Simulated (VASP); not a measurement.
Calculation: LDA (Ceperley-Alder, Perdew-Zunger) with spin-orbit coupling, VASP's LDA PAW potentials (set 64) (plane waves; VASP).

The input files of a VASP run:

INCAR:
```
ALGO  =  Normal
EDIFF  =  1E-6
ENCUT  =  300
GGA_COMPAT  =  .False.
ISIF  =  2
ISMEAR  =  -1
LASPH  =  .True.
LCHARG  =  .False.
LMAXMIX  =  4
LNONCOLLINEAR  =  .True.
LORBIT  =  11
LREAL  =  .False.
LSORBIT  =  .True.
LWAVE  =  .False.
MAGMOM  =  0.0 0.0 0.0 0.0 0.0 0.0 0.0 0.0 0.0 0.0 0.0 0.0 0.0 0.0 0.0 0.0 0.0 0.0 0.0 0.0 0.0 0.0 0.0 0.0
NELM  =  100
PREC  =  Accurate
SIGMA  =  0.1
SYSTEM  =  CsZn4P3
```

### KPOINTS
```
Automatic mesh
0
Gamma
4 4 2
0 0 0
```

### POSCAR
```
CsZn4P3
1
    3.9566600000     0.0000000000     0.0000000000
    0.0000000000     3.9566600000     0.0000000000
    0.0000000000     0.0000000000    10.1810280000
Cs Zn P
1 4 3
Direct
  0.0000000000   0.0000000000   0.5000000000
  0.5000000000   0.0000000000   0.8484400000
  0.5000000000   0.0000000000   0.1515600000
  0.0000000000   0.5000000000   0.8484400000
  0.0000000000   0.5000000000   0.1515600000
  0.5000000000   0.5000000000   0.7267000000
  0.5000000000   0.5000000000   0.2733000000
  0.0000000000   0.0000000000   0.0000000000
```

POTCAR, in this order: Cs_sv Zn P (LDA.64 set). Program: vasp_ncl.

Problem. What will the output report for the number of irreducible k-points (NKPTS), largest plane-wave count, number of space-group operations, FFT grid (NGX, NGY, NGZ)?

Solution. 
```yaml
number of irreducible k-points (NKPTS): 12
largest_plane_wave_count: 3784
number_of_space_group_operations: 16
FFT grid (NGX, NGY, NGZ): 24 × 24 × 60
```

The structure comes from a computed database's CsZn4P3 entry; how it stands against other phases isn't given here. The cell was not relaxed at this level. The k-mesh is coarse (spacing up to 0.40 per Å, 2π included), so the numbers may not be converged in it. The run is one of a series of settings (GGA_COMPAT = .FALSE., LNONCOLLINEAR = .TRUE., LSORBIT = .TRUE., MAGMOM = 0.0 0.0 0.0 0.0 0.0 0.0 0.0 0.0 0.0 0.0 0.0 0.0 0.0 0.0 0.0 0.0 0.0 0.0 0.0 0.0 0.0 0.0 0.0 0.0, program vasp_ncl against the base run), some of them coarse on purpose.
